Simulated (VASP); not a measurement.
# Li2Pt (Fm-3m) in VASP: a series of runs

Li2Pt is run at these levels: PBEsol; tasks: single point, relaxation of cell and atoms.

Program: VASP 6.6.1. These are calculated values, not measurements. Logs are shortened: lines on timing, memory, paths and dates and some standing lists are left out, and cuts for length are marked.

## (1) The cell of the first run

It takes space group Fm-3m (No. 225, cubic). The conventional cell has a = 5.857 Å, b = 5.857 Å, c = 5.857 Å, α = 90.00°, β = 90.00°, γ = 90.00°. Within 3.3 Å of Pt (site symmetry m-3m) lie 8 Li at 2.54 Å. Within 3.3 Å of Li (site symmetry -43m) lie 4 Pt at 2.54 Å and 6 Li at 2.93 Å.

## (2) Single point, PBEsol

Input file INCAR:

```
SYSTEM = Li2Pt
PREC = Accurate
ENCUT = 520
EDIFF = 1E-6
ISMEAR = -1
SIGMA = 0.1
LREAL = .False.
LASPH = .True.
NELM = 80
ALGO = Normal
ISIF = 2
LWAVE = .False.
LCHARG = .True.
GGA = PS
LELF = .True.
LVHAR = .True.
NBANDS = 15
```

Input file KPOINTS:

```
Automatic mesh
0
Gamma
  5 5 5
  0 0 0
```

Input file POSCAR:

```
Li2Pt
1.0
    0.0000000000      2.9285664288      2.9285664288
    2.9285664288      0.0000000000      2.9285664288
    2.9285664288      2.9285664288      0.0000000000
Pt Li
1 2
Direct
    0.0000000000      0.0000000000      0.0000000000
    0.2500000000      0.2500000000      0.2500000000
    0.7500000000      0.7500000000      0.7500000000
```

Potentials or basis: VASP PAW PBE potentials, release 64 (Pt, Li_sv).

The run is started by

```bash
> cat potpaw_PBE.64/Pt/POTCAR potpaw_PBE.64/Li_sv/POTCAR > POTCAR
> mpirun -np 1 vasp_std > vasp.out
```

OUTCAR:

```text
SYSTEM = Li2Pt
   PREC = Accurate
   ENCUT = 520
   EDIFF = 1E-6
   ISMEAR = -1
   LREAL = .False.
   LASPH = .True.
   NELM = 80
   ISIF = 2
   GGA = PS

 ion  position               nearest neighbor table
   1  0.000  0.000  0.000-   3 2.54   3 2.54   3 2.54   2 2.54   3 2.54   2 2.54   2 2.54   2 2.54

   2  0.250  0.250  0.250-   1 2.54   1 2.54   1 2.54   1 2.54
   3  0.750  0.750  0.750-   1 2.54   1 2.54   1 2.54   1 2.54

  LATTYP: Found a face centered cubic cell.
 ALAT       =     5.8571328576

  Lattice vectors:

 A1 = (   0.0000000000,   2.9285664288,   2.9285664288)
 A2 = (   2.9285664288,   0.0000000000,   2.9285664288)
 A3 = (   2.9285664288,   2.9285664288,   0.0000000000)

Analysis of symmetry for initial positions (statically):
=====================================================================
 Subroutine PRICEL returns:
 Original cell was already a primitive cell.

 Routine SETGRP: Setting up the symmetry group for a
 face centered cubic supercell.

 Subroutine GETGRP returns: Found 48 space group operations
 (whereof 48 operations were pure point group operations)
 out of a pool of 48 trial point group operations.

The static configuration has the point symmetry O_h .

Analysis of symmetry for dynamics (positions and initial velocities):
=====================================================================
 Subroutine PRICEL returns:
 Original cell was already a primitive cell.

 Routine SETGRP: Setting up the symmetry group for a
 face centered cubic supercell.

 Subroutine GETGRP returns: Found 48 space group operations
 (whereof 48 operations were pure point group operations)
 out of a pool of 48 trial point group operations.

The dynamic configuration has the point symmetry O_h .

 Subroutine INISYM returns: Found 48 space group operations
 (whereof 48 operations are pure point group operations),
 and found     1 'primitive' translations

----------------------------------------------------------------------------------------

                                     Primitive cell

  volume of cell :      50.2337

  direct lattice vectors                    reciprocal lattice vectors
     0.000000000  2.928566429  2.928566429    -0.170731999  0.170731999  0.170731999
     2.928566429  0.000000000  2.928566429     0.170731999 -0.170731999  0.170731999
     2.928566429  2.928566429  0.000000000     0.170731999  0.170731999 -0.170731999

  length of vectors
     4.141618362  4.141618362  4.141618362     0.295716496  0.295716496  0.295716496

  position of ions in fractional coordinates (direct lattice)
     0.000000000  0.000000000  0.000000000
     0.250000000  0.250000000  0.250000000
     0.750000000  0.750000000  0.750000000

  ion indices of the primitive-cell ions
   primitive index   ion index
                 1           1
                 2           2
                 3           3

----------------------------------------------------------------------------------------

 KPOINTS: Automatic mesh

Automatic generation of k-mesh.
 Grid dimensions read from file:
 generate k-points for:    5    5    5

 Generating k-lattice:

  Cartesian coordinates                     Fractional coordinates (reciprocal lattice)
    -0.034146400  0.034146400  0.034146400     0.200000000  0.000000000  0.000000000
     0.034146400 -0.034146400  0.034146400     0.000000000  0.200000000  0.000000000
     0.034146400  0.034146400 -0.034146400     0.000000000  0.000000000  0.200000000

  Length of vectors
     0.059143299  0.059143299  0.059143299

  Shift w.r.t. Gamma in fractional coordinates (k-lattice)
     0.000000000  0.000000000  0.000000000

 Subroutine IBZKPT returns following result:
 ===========================================

 Found     10 irreducible k-points:

 Following reciprocal coordinates:
            Coordinates               Weight
  0.000000  0.000000  0.000000      1.000000
  0.200000  0.000000  0.000000      8.000000
  0.400000  0.000000  0.000000      8.000000
  0.200000  0.200000  0.000000      6.000000
  0.400000  0.200000  0.000000     24.000000
 -0.400000  0.200000  0.000000     24.000000
 -0.200000  0.200000  0.000000     12.000000
  0.400000  0.400000  0.000000      6.000000
 -0.400000  0.400000  0.000000     12.000000
 -0.400000  0.400000  0.200000     24.000000
   k-points           NKPTS =     10   k-points in BZ     NKDIM =     10   number of bands    NBANDS=     15
   number of dos      NEDOS =    301   number of ions     NIONS =      3
   total plane-waves  NPLWV =  32768
   dimension x,y,z NGX =    32 NGY =   32 NGZ =   32
   dimension x,y,z NGXF=    64 NGYF=   64 NGZF=   64
   ions per type =               1   2
   NGX,Y,Z   is equivalent  to a cutoff of  12.84, 12.84, 12.84 a.u.
   NGXF,Y,Z  is equivalent  to a cutoff of  25.69, 25.69, 25.69 a.u.
 SYSTEM =  Li2Pt
   PREC   = accura    normal or accurate (medium, high low for compatibility)
   ISTART =      0    job   : 0-new  1-cont  2-samecut
   ICHARG =      2    charge: 1-file 2-atom 10-const
   ISPIN  =      1    spin polarized calculation?
   LNONCOLLINEAR =      F non collinear calculations
   LSORBIT =      F    spin-orbit coupling
   LASPH  =      T    aspherical Exc in radial PAW
   ENCUT  =  520.0 eV  38.22 Ry    6.18 a.u.   7.70  7.70  7.70*2*pi/ulx,y,z
   NELM   =     80;   NELMIN=  2; NELMDL= -5     # of ELM steps
   EDIFF  = 0.1E-05   stopping-criterion for ELM
   LREAL  =      F    real-space projection
   EDIFFG = 0.1E-04   stopping-criterion for IOM
   NSW    =      0    number of steps for IOM
   IBRION =     -1    ionic relax: 0-MD 1-quasi-New 2-CG
   NFREE  =      0    steps in history (QN), initial steepest desc. (CG)
   ISIF   =      2    stress and relaxation
   ISYM   =      2    0-nonsym 1-usesym 2-fastsym
   POTIM  = 0.5000    time-step for ionic-motion
   TEBEG  =    0.0;   TEEND  =   0.0 temperature during run
   PSTRESS=    0.0 pullay stress
   NELECT =      16.0000    total number of electrons
   NUPDOWN=      -1.0000    fix difference up-down
   EMIN   =  10.00;   EMAX   =-10.00  energy-range for DOS
   EFERMI =   0.00;   METHOD = LEGACY
   ISMEAR =    -1;   SIGMA  =   0.10  broadening in eV -4-tet -1-fermi 0-gaus
   EFERMI_NEDOS =   21; number of points for ismear=-14 and -15
   IALGO  =     38    algorithm
   IMIX   =      4    mixing-type and parameters
     AMIX     =   0.40;   BMIX     =  1.00
     AMIX_MAG =   1.60;   BMIX_MAG =  1.00
  volume/ion in A,a.u.               =      16.74       113.00
  Fermi-wavevector in a.u.,A,eV,Ry     =   1.118020  2.112752 17.006871  1.249970
  Thomas-Fermi vector in A             =   2.254648
   LORBIT       =      0    0 simple, 1 ext, 2 COOP (PROOUT), +10 PAW based schemes
   GGA     = PS    functional components
   LHFCALC =     F    Hartree Fock is set to
   AEXX    =    0.0000 exact exchange contribution
   IVDW    =     0    specifies the selected vdW correction
   LEPSILON=     F    determine dielectric tensor
   LRPA    =     F    only Hartree local field effects (RPA)
 non-spin polarized calculation
  energy-cutoff  :      520.00
  volume of cell :       50.23
 maximum number of plane-waves:      1363
   NGX = 15   NGY = 15   NGZ = 15

 number of electron      16.0000005 magnetization

 Free energy of the ion-electron system (eV)
  ---------------------------------------------------
  ext. energy  EPLUGINS =         0.00000000
  ---------------------------------------------------
  free energy    TOTEN  =       -11.21712427 eV

  energy without entropy =      -11.21639737  energy(sigma->0) =      -11.21676082

 E-fermi :   2.5253     XC(G=0):  -9.2192

 val. band max:        1.7125465051   @ k =  -0.4000   0.4000   0.2000
 cond. band min:       3.2251585306   @ k =  -0.4000   0.2000   0.0000
 fundamental gap:      1.5126120255
 Fermi energy:         2.5253231895

 k-point     1 :       0.0000    0.0000    0.0000
  band No.  band energies     occupation
      1     -41.6672      2.00000
      2     -41.6321      2.00000
      3      -2.0025      2.00000
      4       0.5466      2.00000
      5       0.5466      2.00000
      6       0.5466      2.00000
      7       1.4229      1.99997
      8       1.4229      1.99997
      9      10.8607      0.00000
     10      10.8607      0.00000
     11      10.8607      0.00000
     12      12.1642      0.00000
     13      12.1642      0.00000
     14      12.1642      0.00000
     15      13.0715      0.00000

 k-point     2 :       0.2000    0.0000    0.0000
  band No.  band energies     occupation
      1     -41.6635      2.00000
      2     -41.6353      2.00000
      3      -1.5626      2.00000
      4       0.6315      2.00000
      5       0.6756      2.00000
      6       0.6756      2.00000
      7       1.3985      1.99997
      8       1.3985      1.99997
      9       6.9154      0.00000
     10       9.5744      0.00000
     11       9.5744      0.00000
     12      12.5241      0.00000
     13      12.5242      0.00000
     14      12.6084      0.00000
     15      13.8807      0.00000

 k-point     3 :       0.4000    0.0000    0.0000
  band No.  band energies     occupation
      1     -41.6543      2.00000
      2     -41.6437      2.00000
      3      -0.5717      2.00000
      4       0.7493      2.00000
      5       0.7493      2.00000
      6       1.1444      2.00000
      7       1.5642      1.99987
      8       1.5642      1.99987
      9       3.3029      0.00084
     10       8.2672      0.00000
     11       8.2672      0.00000
     12      12.0410      0.00000
     13      12.0410      0.00000
     14      12.7021      0.00000
     15      14.8033      0.00000

 k-point     4 :       0.2000    0.2000    0.0000
  band No.  band energies     occupation
      1     -41.6624      2.00000
      2     -41.6361      2.00000
      3      -1.4359      2.00000
      4       0.5886      2.00000
      5       0.7931      2.00000
      6       0.7931      2.00000
      7       1.2119      2.00000
      8       1.5261      1.99991
      9       7.9088      0.00000
     10       7.9089      0.00000
     11       8.2809      0.00000
     12      10.9017      0.00000
     13      12.5067      0.00000
     14      13.9736      0.00000
     15      13.9736      0.00000

 k-point     5 :       0.4000    0.2000    0.0000
  band No.  band energies     occupation
      1     -41.6561      2.00000
      2     -41.6416      2.00000
      3      -0.6090      2.00000
      4       0.7439      2.00000
      5       0.8174      2.00000
      6       0.9708      2.00000
      7       1.4908      1.99994
      8       1.6359      1.99973
      9       4.5048      0.00000
     10       6.8931      0.00000
     11       7.4803      0.00000
     12      11.0296      0.00000
     13      12.9801      0.00000
     14      13.7987      0.00000
     15      14.6301      0.00000

 k-point     6 :      -0.4000    0.2000    0.0000
  band No.  band energies     occupation
      1     -41.6499      2.00000
      2     -41.6476      2.00000
      3      -0.0210      2.00000
      4       0.6632      2.00000
      5       0.9885      2.00000
      6       1.1714      2.00000
      7       1.5038      1.99993
      8       1.6200      1.99977
      9       3.2252      0.00183
     10       6.3391      0.00000
     11       7.3318      0.00000
     12      11.6187      0.00000
     13      13.0535      0.00000
     14      14.4399      0.00000
     15      14.5791      0.00000

 k-point     7 :      -0.2000    0.2000    0.0000
  band No.  band energies     occupation
      1     -41.6582      2.00000
      2     -41.6399      2.00000
      3      -0.8851      2.00000
      4       0.7213      2.00000
      5       0.7482      2.00000
      6       0.9074      2.00000
      7       1.2351      2.00000
      8       1.6234      1.99976
      9       5.2503      0.00000
     10       6.8376      0.00000
     11       9.0591      0.00000
     12      11.8937      0.00000
     13      12.6292      0.00000
     14      13.8123      0.00000
     15      13.8586      0.00000

 k-point     8 :       0.4000    0.4000    0.0000
  band No.  band energies     occupation
      1     -41.6549      2.00000
      2     -41.6424      2.00000
      3      -0.4843      2.00000
      4       0.6547      2.00000
      5       1.3851      1.99998
      6       1.3851      1.99998
      7       1.5894      1.99983
      8       1.6998      1.99948
      9       4.8166      0.00000
     10       5.5727      0.00000
     11       5.5727      0.00000
     12       9.6013      0.00000
     13      13.1361      0.00000
     14      16.4120      0.00000
     15      16.4120      0.00000

 k-point     9 :      -0.4000    0.4000    0.0000
  band No.  band energies     occupation
      1     -41.6516      2.00000
      2     -41.6456      2.00000
      3      -0.0971      2.00000
      4       0.7742      2.00000
      5       1.3554      1.99998
      6       1.4494      1.99996
      7       1.5459      1.99989
      8       1.7070      1.99944
      9       4.2532      0.00000
     10       4.5954      0.00000
     11       5.7867      0.00000
     12      10.5966      0.00000
     13      13.4001      0.00000
     14      15.0671      0.00000
     15      16.5849      0.00000

 k-point    10 :      -0.4000    0.4000    0.2000
  band No.  band energies     occupation
      1     -41.6513      2.00000
      2     -41.6460      2.00000
      3       0.1337      2.00000
      4       0.6796      2.00000
      5       0.8687      2.00000
      6       1.4015      1.99997
      7       1.4236      1.99997
      8       1.7125      1.99941
      9       4.1640      0.00000
     10       5.1744      0.00000
     11       6.1278      0.00000
     12      11.9544      0.00000
     13      13.4085      0.00000
     14      13.5489      0.00000
     15      15.5352      0.00000

------------------------ aborting loop because EDIFF is reached ----------------------------------------

  FORCE on cell =-STRESS in cart. coord.  units (eV):
  Direction    XX          YY          ZZ          XY          YZ          ZX
  --------------------------------------------------------------------------------------
  -------------------------------------------------------------------------------------
  Total       -0.0094650     -0.0094650     -0.0094650      0.0000000      0.0000000      0.0000000
  in kB       -0.3018808     -0.3018808     -0.3018808      0.0000000      0.0000000      0.0000000
  external PRESSURE =      -0.3018808 kB  Pullay stress =       0.0000000 kB

 VOLUME and BASIS-vectors are now :
 -----------------------------------------------------------------------------
  energy-cutoff  :      520.00
  volume of cell :       50.23
      direct lattice vectors                 reciprocal lattice vectors
     0.000000000  2.928566429  2.928566429    -0.170731999  0.170731999  0.170731999
     2.928566429  0.000000000  2.928566429     0.170731999 -0.170731999  0.170731999
     2.928566429  2.928566429  0.000000000     0.170731999  0.170731999 -0.170731999

 POSITION                                       TOTAL-FORCE (eV/Angst)
 -----------------------------------------------------------------------------------
      0.00000      0.00000      0.00000        -0.000000      0.000000     -0.000000
      1.46428      1.46428      1.46428         0.000000      0.000000      0.000000
      4.39285      4.39285      4.39285         0.000000     -0.000000     -0.000000
 -----------------------------------------------------------------------------------
    total drift:                                0.000000     -0.000000      0.000000

  FREE ENERGIE OF THE ION-ELECTRON SYSTEM (eV)
  ---------------------------------------------------
  free  energy   TOTEN  =       -11.2171242717 eV

  energy  without entropy=      -11.2163973734  energy(sigma->0) =      -11.21676082
```

Run time: 4.1 s. Hardware: 1 thread of Intel Xeon 6975P-C (Granite Rapids), shared host; peak memory 0.17 GiB.

What came out:

| Item | Value |
| --- | --- |
| Free energy | -11.2171 eV |
| Band gap on the k mesh | 1.51 eV (least direct gap 1.61 eV) |

Levels at points of the mesh, in eV from the valence-band top:
```
           k point  band 5  band 6  band 7  band 8  band 9  band 10  band 11  band 12
(0.00, 0.00, 0.00)   -1.17   -1.17   -0.29   -0.29    9.15     9.15     9.15    10.45
```

Caveat: the cutoff is under 1.25 times the usual one of these potentials, so pressure, stress and relaxed cells hold a basis-set (Pulay) error; the PAW data sets were made with another functional, which shifts forces and pressure a little; spin-orbit coupling is left out, which moves the levels of the heavy elements; an odd mesh through Γ misses points on the zone boundary, where band edges can lie.

## (3) Relaxation of cell and atoms, PBEsol

This run uses another cell than the first one, of 16.80 Å³/atom.

Input file INCAR:

```
SYSTEM = Li2Pt
  PREC = Accurate
  ENCUT = 600
  EDIFF = 1E-7
  ISMEAR = -1
  SIGMA = 0.1
  LREAL = .False.
  LASPH = .True.
  NELM = 100
  ALGO = Normal
  ISIF = 3
  LWAVE = .False.
  LCHARG = .False.
  GGA = PS
  IBRION = 2
  NSW = 80
  EDIFFG = -0.03
```

KPOINTS is that of step 2.

Input file POSCAR:

```
Li2Pt
1.0
    0.0000000000      2.9319448420      2.9319448420
    2.9319448420      0.0000000000      2.9319448420
    2.9319448420      2.9319448420      0.0000000000
Pt Li
1 2
Direct
    0.0000000000      0.0000000000      0.0000000000
    0.2500000000      0.2500000000      0.2500000000
    0.7500000000      0.7500000000      0.7500000000
```

Potentials or basis: VASP PAW PBE potentials, release 64 (Pt, Li_sv).

The run is started by

```bash
> cat potpaw_PBE.64/Pt/POTCAR potpaw_PBE.64/Li_sv/POTCAR > POTCAR
> mpirun -np 1 vasp_std > vasp.out
```

Wall time 5.1 s (1 thread of Intel Xeon 6975P-C (Granite Rapids), shared host); peak memory 0.2 GiB.

It converged, with:

- Free energy: -11.2184 eV
- Pressure after relaxing: -0.2 GPa
- Band gap on the k mesh: 1.51 eV (least direct gap 1.60 eV)

Final structure:
```yaml
crystal:
  lattice:
    - [0.00000, 2.93194, 2.93194]
    - [2.93194, 0.00000, 2.93194]
    - [2.93194, 2.93194, 0.00000]
  atoms:
    - { symbol: Pt, position: [0.00000, 0.00000, 0.00000] }
    - { symbol: Li, position: [0.25000, 0.25000, 0.25000] }
    - { symbol: Li, position: [0.75000, 0.75000, 0.75000] }
```

Levels at points of the mesh, in eV from the valence-band top:
```
           k point  band 4  band 5  band 6  band 7  band 8  band 9  band 10  band 11  band 12
(0.00, 0.00, 0.00)   -1.16   -1.16   -1.16   -0.29   -0.29    9.13     9.13     9.13    10.43
```

Caveat: the cutoff is under 1.25 times the usual one of these potentials, so pressure, stress and relaxed cells hold a basis-set (Pulay) error; the relaxation stopped at its first step, so nothing moved; the PAW data sets were made with another functional, which shifts forces and pressure a little; spin-orbit coupling is left out, which moves the levels of the heavy elements; an odd mesh through Γ misses points on the zone boundary, where band edges can lie.
